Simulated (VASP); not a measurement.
# AgF: screened Coulomb integrals of an active space by constrained RPA

AgF, molecule in box, 2 atoms in the cell. PBE, constrained RPA for the effective Coulomb interaction; PAW potentials F_GW, Ag_GW (PBE set).

Target states: HOMO-1 to LUMO+1; Empty bands asked for: 150; Cutoff of the response function (eV): 100.

## Input

INCAR.step1:
```
SYSTEM = AgF
ALGO = Normal
EDIFF = 1E-7
ENCUT = 420
GGA = PE
ISMEAR = -1
LASPH = .True.
LCHARG = .False.
LWAVE = .True.
NELM = 150
PREC = Accurate
SIGMA = 0.02
```

INCAR.step2, as INCAR.step1 but for:
```
- ALGO = Normal
- NELM = 150
+ ALGO = Exact
+ LOPTICS = .True.
+ NBANDS = 159
+ NELM = 1
```

INCAR.step3:
```
ENCUT = 420
PREC = Accurate
ISMEAR = -1
SIGMA = 0.02
LASPH = T
GGA = PE
ALGO = CRPA
NBANDS = 160
ENCUTGW = 100
PRECFOCK = Fast
LOCALIZED_BASIS = BLOCH
LWAVE = F
LCHARG = F
NCRPA_BANDS = 8 9 10 11
NTARGET_STATES = 8 9 10 11
```

KPOINTS:
```
k-points
0
Gamma
  1 1 1
```

POSCAR:
```
AgF
1.0
    7.1900000000      0.0000000000      0.0000000000
    0.0000000000      6.1100000000      0.0000000000
    0.0000000000      0.0000000000      6.3500000000
F Ag
1 1
Direct
    0.6175591100      0.4502127700      0.5667007900
    0.3824408900      0.5497872300      0.4332992100
```

Commands (each step's output is kept before the next begins):
```
cat potpaw_PBE.64/F_GW/POTCAR potpaw_PBE.64/Ag_GW/POTCAR > POTCAR
cp INCAR.step1 INCAR
mpirun -np 4 vasp_std > vasp.out
cp INCAR.step2 INCAR
mpirun -np 4 vasp_std > vasp.out
cp INCAR.step3 INCAR
mpirun -np 4 vasp_std > vasp.out
```

## Result

- Screened Coulomb integral, mean over all pairs of target states (eV): 7.27
- Bare Coulomb integral, mean over all pairs (eV): 9.86
- Screened exchange between different states, mean (eV): 0.28
- Bare exchange between different states, mean (eV): 0.38

Screened density-density integrals (eV):

| State | 1 | 2 | 3 | 4 |
|---|---|---|---|---|
| 1 | 10.39 | 9.14 | 6.68 | 6.13 |
| 2 | 9.14 | 10.40 | 6.68 | 6.14 |
| 3 | 6.68 | 6.68 | 7.09 | 6.24 |
| 4 | 6.13 | 6.14 | 6.24 | 6.42 |

Screened exchange integrals (eV):

| State | 1 | 2 | 3 | 4 |
|---|---|---|---|---|
| 1 | 10.39 | 0.64 | 0.17 | 0.07 |
| 2 | 0.64 | 10.40 | 0.17 | 0.08 |
| 3 | 0.17 | 0.17 | 7.09 | 0.56 |
| 4 | 0.07 | 0.08 | 0.56 | 6.42 |

Bare density-density integrals (eV):

| State | 1 | 2 | 3 | 4 |
|---|---|---|---|---|
| 1 | 17.37 | 16.03 | 8.19 | 6.89 |
| 2 | 16.03 | 17.35 | 8.19 | 6.91 |
| 3 | 8.19 | 8.19 | 8.54 | 7.28 |
| 4 | 6.89 | 6.91 | 7.28 | 7.50 |

Limits: the cutoff lies under the usual one of these potentials, so the numbers hold a basis-set error; the molecule sits in a small periodic box, and no larger one was tried.

VASP 6.6.1 took 94 s on 4 cores (Intel Xeon 6975P-C (Granite Rapids)), a shared host.
